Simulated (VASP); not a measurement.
Computed with PBE GGA, VASP's PBE PAW potentials (set 64) (plane waves; VASP).

Input for VASP

### INCAR
```
SYSTEM  =  Mg2Sn
PREC  =  Accurate; ENCUT  =  400; LREAL  =  .False.
LASPH  =  .True.
EDIFF  =  1E-6; NELM  =  100; ALGO  =  Normal
LMAXMIX  =  4
ISMEAR  =  0; SIGMA  =  0.05
GGA  =  PE
ISPIN  =  2; MAGMOM  =  3*1.0
ISIF  =  2
LWAVE  =  .False.; LCHARG  =  .False.
```

### KPOINTS
```
Automatic
0
gamma
  5 5 5
```

**POSCAR**
```
Mg2Sn
1
    0.0000000000     3.3800000000     3.3800000000
    3.3800000000     0.0000000000     3.3800000000
    3.3800000000     3.3800000000     0.0000000000
Mg Sn
2 1
Direct
  0.2500000000   0.2500000000   0.2500000000
  0.7500000000   0.7500000000   0.7500000000
  0.0000000000   0.0000000000   0.0000000000
```

POTCAR, in this order: Mg Sn_d (PBE.64 set). Program: vasp_std.

Output of the run:

**OSZICAR**
```
       N       E                     dE             d eps       ncg     rms          rms(c)
DAV:   1     0.869919113858E+02    0.86992E+02   -0.71644E+03   607   0.982E+02
DAV:   2     0.351099130478E-01   -0.86957E+02   -0.84625E+02   628   0.271E+02
DAV:   3    -0.687921879628E+01   -0.69143E+01   -0.68342E+01   796   0.746E+01
DAV:   4    -0.705102807983E+01   -0.17181E+00   -0.17178E+00   686   0.124E+01
DAV:   5    -0.705755665405E+01   -0.65286E-02   -0.65285E-02   921   0.210E+00    0.660E+00
DAV:   6    -0.740864152359E+01   -0.35108E+00   -0.46533E-01   705   0.339E+00    0.261E+00
DAV:   7    -0.736809006419E+01    0.40551E-01   -0.13772E-01   663   0.226E+00    0.144E+00
DAV:   8    -0.735671312556E+01    0.11377E-01   -0.41418E-02   754   0.171E+00    0.588E-01
DAV:   9    -0.735638666140E+01    0.32646E-03   -0.35190E-03   712   0.569E-01    0.297E-01
DAV:  10    -0.735671999622E+01   -0.33333E-03   -0.96355E-04   685   0.321E-01    0.884E-02
DAV:  11    -0.735686915515E+01   -0.14916E-03   -0.22080E-04   757   0.153E-01    0.254E-02
DAV:  12    -0.735689399403E+01   -0.24839E-04   -0.62998E-05   705   0.919E-02    0.130E-02
DAV:  13    -0.735689095227E+01    0.30418E-05   -0.92218E-06   656   0.297E-02    0.796E-03
DAV:  14    -0.735689189178E+01   -0.93951E-06   -0.43154E-06   642   0.153E-02
   1 F= -.73568919E+01 E0= -.73560763E+01  d E =-.163114E-02  mag=     0.0001
```

**OUTCAR**
```
------------------------ aborting loop because EDIFF is reached ----------------------------------------
  FORCE on cell =-STRESS in cart. coord.  units (eV):
  Direction    XX          YY          ZZ          XY          YZ          ZX
  --------------------------------------------------------------------------------------
  Total        0.4512119      0.4512119      0.4512119      0.0000000      0.0000000      0.0000000
  in kB        9.3607575      9.3607575      9.3607575      0.0000000      0.0000000      0.0000000
  external PRESSURE =       9.3607575 kB  Pullay stress =       0.0000000 kB
  volume of cell :       77.23
      direct lattice vectors                 reciprocal lattice vectors
     0.000000000  3.380000000  3.380000000    -0.147928994  0.147928994  0.147928994
     3.380000000  0.000000000  3.380000000     0.147928994 -0.147928994  0.147928994
     3.380000000  3.380000000  0.000000000     0.147928994  0.147928994 -0.147928994
  FREE ENERGIE OF THE ION-ELECTRON SYSTEM (eV)
  ---------------------------------------------------
  free  energy   TOTEN  =        -7.3568918918 eV

  energy  without entropy=       -7.3552607547  energy(sigma->0) =       -7.35607632
```
(Selected blocks of OUTCAR.)

OUTCAR:
```
 val. band max:        3.9038201784   @ k =   0.2000   0.0000   0.0000

 cond. band min:       4.2528643680   @ k =   0.4000   0.4000   0.0000


 Fermi energy:         4.2487038389

 spin component 1

 k-point     1 :       0.0000    0.0000    0.0000
  band No.  band energies     occupation
      1     -16.6695      1.00000
      2     -16.6694      1.00000
      3     -16.6694      1.00000
      4     -16.6311      1.00000
      5     -16.6311      1.00000
      6      -4.8173      1.00000
      7       4.2951      0.09480
      8       4.2951      0.09480
      9       4.2951      0.09480
     10       5.7159      0.00000
     11       6.4330      0.00000
     12       6.4330      0.00000
     13       6.4330      0.00000
     14       8.3162      0.00000
     15       9.7390      0.00000

 k-point     2 :       0.2000    0.0000    0.0000
  band No.  band energies     occupation
      1     -16.6692      1.00000
      2     -16.6683      1.00000
      3     -16.6683      1.00000
      4     -16.6309      1.00000
      5     -16.6309      1.00000
      6      -4.4993      1.00000
      7       1.9937      1.00000
      8       3.9038      1.00000
      9       3.9038      1.00000
     10       5.5275      0.00000
     11       6.9283      0.00000
     12       6.9283      0.00000
     13       8.1432      0.00000
     14       8.6594      0.00000
     15       8.6594      0.00000

 k-point     3 :       0.4000    0.0000    0.0000
  band No.  band energies     occupation
      1     -16.6688      1.00000
      2     -16.6665      1.00000
      3     -16.6665      1.00000
      4     -16.6306      1.00000
      5     -16.6306      1.00000
      6      -3.7469      1.00000
      7      -0.1532      1.00000
      8       3.5128      1.00000
      9       3.5128      1.00000
     10       5.0173      0.00000
     11       6.5940      0.00000
     12       6.5940      0.00000
     13       8.3512      0.00000
...
```

Unless said otherwise, spin-orbit coupling is left out, though it shifts the bands of the heavy elements here.

The compound is Mg2Sn in the antifluorite structure. The cell was not relaxed at this level. The k-mesh is coarse (spacing up to 0.32 per Å, 2π included), so the numbers may not be converged in it.
